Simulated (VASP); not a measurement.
# Li3SF (Pm-3m) in VASP: a series of runs

Runs on Li3SF. Level: PBEsol. Tasks: single point.

All numbers are computed with VASP 6.6.1; they aren't measurements. Logs are shortened: lines on timing, memory, paths and dates and some standing lists are left out, and cuts for length are marked.

### 1 Starting point

It takes space group Pm-3m (No. 221, cubic). Conventional cell: a = 4.463 Å, b = 4.463 Å, c = 4.463 Å, α = 90.00°, β = 90.00°, γ = 90.00°. Around F (site symmetry m-3m) lie 12 Li at 3.16 Å. Around S (site symmetry m-3m) lie 6 Li at 2.23 Å. Around Li (site symmetry 4/mmm) lie 2 S at 2.23 Å.

The cell was built by a generator and needn't be a form met in nature.

### 2 Single point, PBEsol (strain hydro of -0.005)

INCAR reads:

```
SYSTEM = Li3SF
ALGO = Normal
EDIFF = 1E-6
ENCUT = 520
GGA = PS
ISIF = 2
ISMEAR = 0
LASPH = .TRUE.
LCHARG = .TRUE.
LELF = .TRUE.
LREAL = .FALSE.
LVHAR = .TRUE.
LWAVE = .FALSE.
NBANDS = 19
NELM = 100
PREC = Accurate
SIGMA = 0.01
```

KPOINTS reads:

```
k-points
0
G
  4 4 4
  0 0 0
```

POSCAR reads:

```
Li3SF
1.0
    4.4407847002      0.0000000000      0.0000000000
    0.0000000000      4.4407847002      0.0000000000
    0.0000000000      0.0000000000      4.4407847002
F S Li
1 1 3
Direct
    0.0000000000      0.0000000000      0.0000000000
    0.5000000000      0.5000000000      0.5000000000
    0.5000000000      0.5000000000      0.0000000000
    0.5000000000      0.0000000000      0.5000000000
    0.0000000000      0.5000000000      0.5000000000
```

Potentials or basis: VASP PAW PBE potentials, release 64 (F, S, Li_sv).

On the command line:

```sh
cat potpaw_PBE.64/F/POTCAR potpaw_PBE.64/S/POTCAR potpaw_PBE.64/Li_sv/POTCAR > POTCAR
mpirun -np 1 vasp_std > vasp.out
```

OUTCAR:

```text
SYSTEM = Li3SF
   EDIFF = 1E-6
   ENCUT = 520
   GGA = PS
   ISIF = 2
   ISMEAR = 0
   LASPH = .TRUE.
   LREAL = .FALSE.
   NELM = 100
   PREC = Accurate

 ion  position               nearest neighbor table
   1  0.000  0.000  0.000-
   2  0.500  0.500  0.500-   3 2.22   4 2.22   5 2.22   3 2.22   4 2.22   5 2.22
   3  0.500  0.500  0.000-   2 2.22   2 2.22
   4  0.500  0.000  0.500-   2 2.22   2 2.22
   5  0.000  0.500  0.500-   2 2.22   2 2.22

  LATTYP: Found a simple cubic cell.
 ALAT       =     4.4407847002

  Lattice vectors:

 A1 = (   4.4407847002,   0.0000000000,   0.0000000000)
 A2 = (   0.0000000000,   4.4407847002,   0.0000000000)
 A3 = (   0.0000000000,   0.0000000000,   4.4407847002)

Analysis of symmetry for initial positions (statically):
=====================================================================
 Subroutine PRICEL returns:
 Original cell was already a primitive cell.

 Routine SETGRP: Setting up the symmetry group for a
 simple cubic supercell.

 Subroutine GETGRP returns: Found 48 space group operations
 (whereof 48 operations were pure point group operations)
 out of a pool of 48 trial point group operations.

The static configuration has the point symmetry O_h .

Analysis of symmetry for dynamics (positions and initial velocities):
=====================================================================
 Subroutine PRICEL returns:
 Original cell was already a primitive cell.

 Routine SETGRP: Setting up the symmetry group for a
 simple cubic supercell.

 Subroutine GETGRP returns: Found 48 space group operations
 (whereof 48 operations were pure point group operations)
 out of a pool of 48 trial point group operations.

The dynamic configuration has the point symmetry O_h .

 Subroutine INISYM returns: Found 48 space group operations
 (whereof 48 operations are pure point group operations),
 and found     1 'primitive' translations

----------------------------------------------------------------------------------------

                                     Primitive cell

  volume of cell :      87.5748

  direct lattice vectors                    reciprocal lattice vectors
     4.440784700  0.000000000  0.000000000     0.225185427  0.000000000  0.000000000
     0.000000000  4.440784700  0.000000000     0.000000000  0.225185427  0.000000000
     0.000000000  0.000000000  4.440784700     0.000000000  0.000000000  0.225185427

  length of vectors
     4.440784700  4.440784700  4.440784700     0.225185427  0.225185427  0.225185427

  position of ions in fractional coordinates (direct lattice)
     0.000000000  0.000000000  0.000000000
     0.500000000  0.500000000  0.500000000
     0.500000000  0.500000000  0.000000000
     0.500000000  0.000000000  0.500000000
     0.000000000  0.500000000  0.500000000

  ion indices of the primitive-cell ions
   primitive index   ion index
                 1           1
                 2           2
                 3           3
                 4           4
                 5           5

----------------------------------------------------------------------------------------

 KPOINTS: k-points

Automatic generation of k-mesh.
 Grid dimensions read from file:
 generate k-points for:    4    4    4

 Generating k-lattice:

  Cartesian coordinates                     Fractional coordinates (reciprocal lattice)
     0.056296357  0.000000000  0.000000000     0.250000000  0.000000000  0.000000000
     0.000000000  0.056296357  0.000000000     0.000000000  0.250000000  0.000000000
     0.000000000  0.000000000  0.056296357     0.000000000  0.000000000  0.250000000

  Length of vectors
     0.056296357  0.056296357  0.056296357

  Shift w.r.t. Gamma in fractional coordinates (k-lattice)
     0.000000000  0.000000000  0.000000000

 Subroutine IBZKPT returns following result:
 ===========================================

 Found     10 irreducible k-points:

 Following reciprocal coordinates:
            Coordinates               Weight
  0.000000  0.000000  0.000000      1.000000
  0.250000  0.000000  0.000000      6.000000
  0.500000  0.000000  0.000000      3.000000
  0.250000  0.250000  0.000000     12.000000
  0.500000  0.250000  0.000000     12.000000
  0.500000  0.500000  0.000000      3.000000
  0.250000  0.250000  0.250000      8.000000
  0.500000  0.250000  0.250000     12.000000
  0.500000  0.500000  0.250000      6.000000
  0.500000  0.500000  0.500000      1.000000
   k-points           NKPTS =     10   k-points in BZ     NKDIM =     10   number of bands    NBANDS=     19
   number of dos      NEDOS =    301   number of ions     NIONS =      5
   total plane-waves  NPLWV =  46656
   dimension x,y,z NGX =    36 NGY =   36 NGZ =   36
   dimension x,y,z NGXF=    72 NGYF=   72 NGZF=   72
   ions per type =               1   1   3
   NGX,Y,Z   is equivalent  to a cutoff of  13.48, 13.48, 13.48 a.u.
   NGXF,Y,Z  is equivalent  to a cutoff of  26.95, 26.95, 26.95 a.u.
 SYSTEM =  Li3SF
   PREC   = accura    normal or accurate (medium, high low for compatibility)
   ISTART =      0    job   : 0-new  1-cont  2-samecut
   ICHARG =      2    charge: 1-file 2-atom 10-const
   ISPIN  =      1    spin polarized calculation?
   LNONCOLLINEAR =      F non collinear calculations
   LSORBIT =      F    spin-orbit coupling
   LASPH  =      T    aspherical Exc in radial PAW
   ENCUT  =  520.0 eV  38.22 Ry    6.18 a.u.   8.26  8.26  8.26*2*pi/ulx,y,z
   NELM   =    100;   NELMIN=  2; NELMDL= -5     # of ELM steps
   EDIFF  = 0.1E-05   stopping-criterion for ELM
   LREAL  =      F    real-space projection
   EDIFFG = 0.1E-04   stopping-criterion for IOM
   NSW    =      0    number of steps for IOM
   IBRION =     -1    ionic relax: 0-MD 1-quasi-New 2-CG
   NFREE  =      0    steps in history (QN), initial steepest desc. (CG)
   ISIF   =      2    stress and relaxation
   ISYM   =      2    0-nonsym 1-usesym 2-fastsym
   POTIM  = 0.5000    time-step for ionic-motion
   TEBEG  =    0.0;   TEEND  =   0.0 temperature during run
   PSTRESS=    0.0 pullay stress
   NELECT =      22.0000    total number of electrons
   NUPDOWN=      -1.0000    fix difference up-down
   EMIN   =  10.00;   EMAX   =-10.00  energy-range for DOS
   EFERMI =   0.00;   METHOD = LEGACY
   ISMEAR =     0;   SIGMA  =   0.01  broadening in eV -4-tet -1-fermi 0-gaus
   EFERMI_NEDOS =   21; number of points for ismear=-14 and -15
   IALGO  =     38    algorithm
   IMIX   =      4    mixing-type and parameters
     AMIX     =   0.40;   BMIX     =  1.00
     AMIX_MAG =   1.60;   BMIX_MAG =  1.00
  volume/ion in A,a.u.               =      17.51       118.20
  Fermi-wavevector in a.u.,A,eV,Ry     =   1.032974  1.952038 14.517893  1.067035
  Thomas-Fermi vector in A             =   2.167198
   LORBIT       =      0    0 simple, 1 ext, 2 COOP (PROOUT), +10 PAW based schemes
   GGA     = PS    functional components
   LHFCALC =     F    Hartree Fock is set to
   AEXX    =    0.0000 exact exchange contribution
   IVDW    =     0    specifies the selected vdW correction
   LEPSILON=     F    determine dielectric tensor
   LRPA    =     F    only Hartree local field effects (RPA)
 non-spin polarized calculation
 Gauss-broadening in eV      SIGMA  =   0.01
  energy-cutoff  :      520.00
  volume of cell :       87.57
 maximum number of plane-waves:      2373
 NGX is ok and might be reduce to    36
   NGX = 17   NGY = 17   NGZ = 17

 number of electron      22.0000009 magnetization

 Free energy of the ion-electron system (eV)
  ---------------------------------------------------
  ext. energy  EPLUGINS =         0.00000000
  ---------------------------------------------------
  free energy    TOTEN  =       -19.54229988 eV

  energy without entropy =      -19.54229988  energy(sigma->0) =      -19.54229988

 E-fermi :  -1.0947     XC(G=0):  -7.5153

 val. band max:       -1.1612269151   @ k =   0.5000   0.5000   0.0000
 cond. band min:       2.7838640137   @ k =   0.0000   0.0000   0.0000
 fundamental gap:      3.9450909288
 Fermi energy:        -1.0947349362

 k-point     1 :       0.0000    0.0000    0.0000
  band No.  band energies     occupation
      1     -44.5087      2.00000
      2     -44.4909      2.00000
      3     -44.4909      2.00000
      4     -19.8331      2.00000
      5     -11.4202      2.00000
      6      -2.5850      2.00000
[... 11 lines left out ...]
     18       9.6871      0.00000
     19       9.6871      0.00000

 k-point     2 :       0.2500    0.0000    0.0000
  band No.  band energies     occupation
      1     -44.5062      2.00000
      2     -44.4932      2.00000
      3     -44.4910      2.00000
      4     -19.8312      2.00000
      5     -11.4501      2.00000
      6      -2.5456      2.00000
[... 11 lines left out ...]
     18       9.3055      0.00000
     19       9.3828      0.00000

 k-point     3 :       0.5000    0.0000    0.0000
  band No.  band energies     occupation
      1     -44.5025      2.00000
      2     -44.4966      2.00000
      3     -44.4911      2.00000
      4     -19.8291      2.00000
      5     -11.4797      2.00000
      6      -2.4909      2.00000
[... 11 lines left out ...]
     18       9.0744      0.00000
     19       9.3135      0.00000

 k-point     4 :       0.2500    0.2500    0.0000
  band No.  band energies     occupation
      1     -44.5042      2.00000
      2     -44.4937      2.00000
      3     -44.4922      2.00000
      4     -19.8290      2.00000
      5     -11.4784      2.00000
      6      -2.6270      2.00000
[... 11 lines left out ...]
     18       8.6593      0.00000
     19       9.5095      0.00000

 k-point     5 :       0.5000    0.2500    0.0000
  band No.  band energies     occupation
      1     -44.5009      2.00000
      2     -44.4965      2.00000
      3     -44.4925      2.00000
      4     -19.8270      2.00000
      5     -11.5063      2.00000
      6      -2.6019      2.00000
[... 11 lines left out ...]
     18       9.1357      0.00000
     19       9.3589      0.00000

 k-point     6 :       0.5000    0.5000    0.0000
  band No.  band energies     occupation
      1     -44.4968      2.00000
      2     -44.4965      2.00000
      3     -44.4965      2.00000
      4     -19.8251      2.00000
      5     -11.5327      2.00000
      6      -2.6983      2.00000
[... 11 lines left out ...]
     18       8.7259      0.00000
     19       9.8692      0.00000

 k-point     7 :       0.2500    0.2500    0.2500
  band No.  band energies     occupation
      1     -44.5025      2.00000
      2     -44.4937      2.00000
      3     -44.4937      2.00000
      4     -19.8268      2.00000
      5     -11.5067      2.00000
      6      -2.4622      2.00000
[... 11 lines left out ...]
     18      10.3508      0.00000
     19      10.3508      0.00000

 k-point     8 :       0.5000    0.2500    0.2500
  band No.  band energies     occupation
      1     -44.4996      2.00000
      2     -44.4965      2.00000
      3     -44.4937      2.00000
      4     -19.8251      2.00000
      5     -11.5347      2.00000
      6      -2.5199      2.00000
[... 11 lines left out ...]
     18       9.1117      0.00000
     19      10.5968      0.00000

 k-point     9 :       0.5000    0.5000    0.2500
  band No.  band energies     occupation
      1     -44.4966      2.00000
      2     -44.4965      2.00000
      3     -44.4965      2.00000
      4     -19.8231      2.00000
      5     -11.5628      2.00000
      6      -2.4728      2.00000
[... 11 lines left out ...]
     18       8.9891      0.00000
     19       9.6784      0.00000

 k-point    10 :       0.5000    0.5000    0.5000
  band No.  band energies     occupation
      1     -44.4964      2.00000
      2     -44.4964      2.00000
      3     -44.4964      2.00000
      4     -19.8208      2.00000
      5     -11.5926      2.00000
      6      -1.9453      2.00000
[... 11 lines left out ...]
     18       9.9710      0.00000
     19       9.9710      0.00000

------------------------ aborting loop because EDIFF is reached ----------------------------------------

  FORCE on cell =-STRESS in cart. coord.  units (eV):
  Direction    XX          YY          ZZ          XY          YZ          ZX
  --------------------------------------------------------------------------------------
  -------------------------------------------------------------------------------------
  Total        0.2506035      0.2506035      0.2506035      0.0000000      0.0000000     -0.0000000
  in kB        4.5847810      4.5847810      4.5847810      0.0000000      0.0000000     -0.0000000
  external PRESSURE =       4.5847810 kB  Pullay stress =       0.0000000 kB

 VOLUME and BASIS-vectors are now :
 -----------------------------------------------------------------------------
  energy-cutoff  :      520.00
  volume of cell :       87.57
      direct lattice vectors                 reciprocal lattice vectors
     4.440784700  0.000000000  0.000000000     0.225185427  0.000000000  0.000000000
     0.000000000  4.440784700  0.000000000     0.000000000  0.225185427  0.000000000
     0.000000000  0.000000000  4.440784700     0.000000000  0.000000000  0.225185427

 POSITION                                       TOTAL-FORCE (eV/Angst)
 -----------------------------------------------------------------------------------
      0.00000      0.00000      0.00000         0.000000      0.000000      0.000000
      2.22039      2.22039      2.22039         0.000000      0.000000      0.000000
      2.22039      2.22039      0.00000         0.000000      0.000000      0.000000
      2.22039      0.00000      2.22039         0.000000      0.000000      0.000000
      0.00000      2.22039      2.22039         0.000000      0.000000      0.000000
 -----------------------------------------------------------------------------------
    total drift:                                0.000000      0.000000      0.000000

  FREE ENERGIE OF THE ION-ELECTRON SYSTEM (eV)
  ---------------------------------------------------
  free  energy   TOTEN  =       -19.5422998760 eV

  energy  without entropy=      -19.5422998760  energy(sigma->0) =      -19.54229988
```

Run time: 11 s. Hardware: 1 thread of Intel Xeon 6975P-C (Granite Rapids), shared host; peak memory 0.19 GiB.

What came out:

```
Free energy            : -19.5423 eV
Band gap on the k mesh : 3.95 eV, indirect (least direct gap 4.14 eV)
```

Levels at points of the mesh, in eV from the valence-band top:
```tsv
k point	band 7	band 8	band 9	band 10	band 11	band 12	band 13	band 14	band 15	band 16
(0.00, 0.00, 0.00)	-1.42	-1.42	-0.20	-0.20	-0.20	3.95	7.82	7.82	10.14	10.14
(0.50, 0.00, 0.00)	-1.08	-1.08	-0.66	-0.44	-0.44	6.40	6.46	7.68	7.68	8.30
(0.50, 0.50, 0.00)	-1.54	-0.93	-0.39	0.00	0.00	4.14	7.59	7.59	8.00	8.00
(0.50, 0.50, 0.50)	-0.78	-0.78	-0.72	-0.72	-0.72	5.22	5.22	5.22	10.04	10.04
```

Caveat: the cutoff is under 1.25 times the usual one of these potentials, so pressure, stress and relaxed cells hold a basis-set (Pulay) error; the PAW data sets were made with another functional, which shifts forces and pressure a little. A k mesh can miss the band edges.

### 3 Single point, PBEsol

INCAR reads:

```
ALGO = Normal
EDIFF = 1E-6
ENCUT = 520
GGA = PS
ISIF = 2
ISMEAR = 0
LASPH = True
LCHARG = False
LREAL = False
LWAVE = False
NBANDS = 19
NELM = 60
PREC = Accurate
SIGMA = 0.01
```

KPOINTS reads:

```
k-points
0
Gamma
  6 6 6
```

POSCAR, as its differences from that of step 2:

```diff
@@ -2,5 +2,5 @@
 1.0
-    4.4407847002      0.0000000000      0.0000000000
-    0.0000000000      4.4407847002      0.0000000000
-    0.0000000000      0.0000000000      4.4407847002
+    4.4631002012      0.0000000000      0.0000000000
+    0.0000000000      4.4631002012      0.0000000000
+    0.0000000000      0.0000000000      4.4631002012
 F S Li
```

Potentials or basis: VASP PAW PBE potentials, release 64 (F, S, Li_sv).

On the command line:

```sh
cat potpaw_PBE.64/F/POTCAR potpaw_PBE.64/S/POTCAR potpaw_PBE.64/Li_sv/POTCAR > POTCAR
mpirun -np 1 vasp_std > vasp.out
```

Wall time 16 s (1 thread of Intel Xeon 6975P-C (Granite Rapids), shared host); peak memory 0.2 GiB.

The run converged. Its results:

```
Free energy            : -19.5459 eV
Band gap on the k mesh : 3.90 eV, indirect (least direct gap 4.09 eV)
```

Levels at points of the mesh, in eV from the valence-band top:
| k point | band 9 | band 10 | band 11 | band 12 | band 13 | band 14 |
| --- | --- | --- | --- | --- | --- | --- |
| (0.00, 0.00, 0.00) | -0.19 | -0.19 | -0.19 | 3.90 | 7.76 | 7.76 |
| (0.50, 0.00, 0.00) | -0.64 | -0.42 | -0.42 | 6.32 | 6.40 | 7.65 |
| (0.50, 0.50, 0.00) | -0.37 | 0.00 | 0.00 | 4.13 | 7.56 | 7.56 |
| (0.50, 0.50, 0.50) | -0.69 | -0.69 | -0.69 | 5.20 | 5.20 | 5.20 |

Caveat: the cutoff is under 1.25 times the usual one of these potentials, so pressure, stress and relaxed cells hold a basis-set (Pulay) error; the PAW data sets were made with another functional, which shifts forces and pressure a little. A k mesh can miss the band edges.
